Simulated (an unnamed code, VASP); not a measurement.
Li5Os in VASP and in the unnamed code

File INCAR:

```
SYSTEM = Li5Os
PREC = Accurate ; ENCUT = 600
EDIFF = 1E-6 ; ISMEAR = 0
SIGMA = 0.1 ; LREAL = .FALSE.
LASPH = .TRUE. ; NELM = 100
ALGO = Fast ; ISIF = 3
LWAVE = .FALSE. ; LCHARG = .FALSE.
GGA = PE ; IBRION = 2
NSW = 100 ; EDIFFG = -0.01
```

The input KPOINTS:

```
Automatic mesh
0
G
  9 9 10
  0 0 0
```

File POSCAR:

```
Li5Os
1.0
    4.7292585798      0.0000000000      0.0000000000
   -2.3646292899      4.0956580712      0.0000000000
    0.0000000000      0.0000000000      4.2434411966
Li Os
5 1
Direct
    0.0000000000      0.5000000000      0.5000000000
    0.3333333333      0.6666666667      0.0000000000
    0.6666666667      0.3333333333      0.0000000000
    0.5000000000      0.0000000000      0.5000000000
    0.5000000000      0.5000000000      0.5000000000
    0.0000000000      0.0000000000      0.0000000000
```

Input for the unnamed code:

```yaml
crystal:
  lattice:
    - [4.7292585798, 0.0, 0.0]
    - [-2.3646292899, 4.0956580712, 0.0]
    - [0.0, 0.0, 4.2434411966]
  atoms:
    - { symbol: Li, position: [0.0, 0.5, 0.5] }
    - { symbol: Li, position: [0.3333333333, 0.6666666667, 0.0] }
    - { symbol: Li, position: [0.6666666667, 0.3333333333, 0.0] }
    - { symbol: Li, position: [0.5, 0.0, 0.5] }
    - { symbol: Li, position: [0.5, 0.5, 0.5] }
    - { symbol: Os, position: [0.0, 0.0, 0.0] }
basis:
  ecutwfc: 420
kpoints:
  mp_grid: { grid: [9, 9, 10] }
hamiltonian:
  xc: pbe
scf:
  occupations: { method: gaussian, width: 0.1 }
output:
  forces: true
  stress: true
  eigenvalues: true
  write_density: true
  write_potential: true
  elf: true
  volumetric_format: npy
relax:
  adjacent_minimum: "off"
  f_tol: 0.01
  max_steps: 80
  cell: { stress_tol: 0.05 }
```

Change from the starting cell: species swapped into the SrCu5 type (P6/mmm, No. 191).

Alike in both runs: task relaxation of cell and atoms; functional PBE; k mesh 9 × 9 × 10; occupations gaussian, width 0.1 eV; no spin polarisation.

|  | VASP | unnamed code |
| --- | --- | --- |
| version | VASP 6.6.1 | unnamed code |
| potentials or method | VASP PAW PBE potentials, release 64 (Li_sv, Os) | scalar-relativistic, plane waves, PAW |
| plane-wave cutoff (eV) | 600 | 420 |
| valence electrons in the cell | 23 | 31 |

```csv
,VASP,unnamed code,unnamed code less VASP
"gap on the k mesh at the Fermi level, each at its own relaxed structure (eV)",none,none,-
relaxed volume (Å³/atom),13.69,13.73,+0.045
relaxed cell length with the largest relative difference (Å),4.246,4.253,+0.0072
```

A gap of «none» marks a metal or a gap that the smearing closes. The two sets of potentials don't hold the same shells in valence.

Caveats: the cutoff is under 1.25 times the usual one of these potentials, so pressure, stress and relaxed cells hold a basis-set (Pulay) error (VASP). The runs have no spin-orbit coupling, so splittings on Os are missing.

How long it took:

|  | VASP | unnamed code |
| --- | --- | --- |
| wall time | not given | 14 s |
| run on | 1 core | 1 thread |
| processor | AMD EPYC 9R45 (Zen 5) | Intel Xeon 6975P-C (Granite Rapids) |
| launch command | `mpirun -np 1 vasp_std > vasp.out` | `dft run input.yaml --threads 1 --pin off --max-ram 2048MiB --backend cpu --events-out ev --progress --plain --runs-dir out` |

Each run was timed once on a shared host, so it is rough. The unnamed code's time covers its whole relaxation, of 3 steps. The unnamed code was a development build.
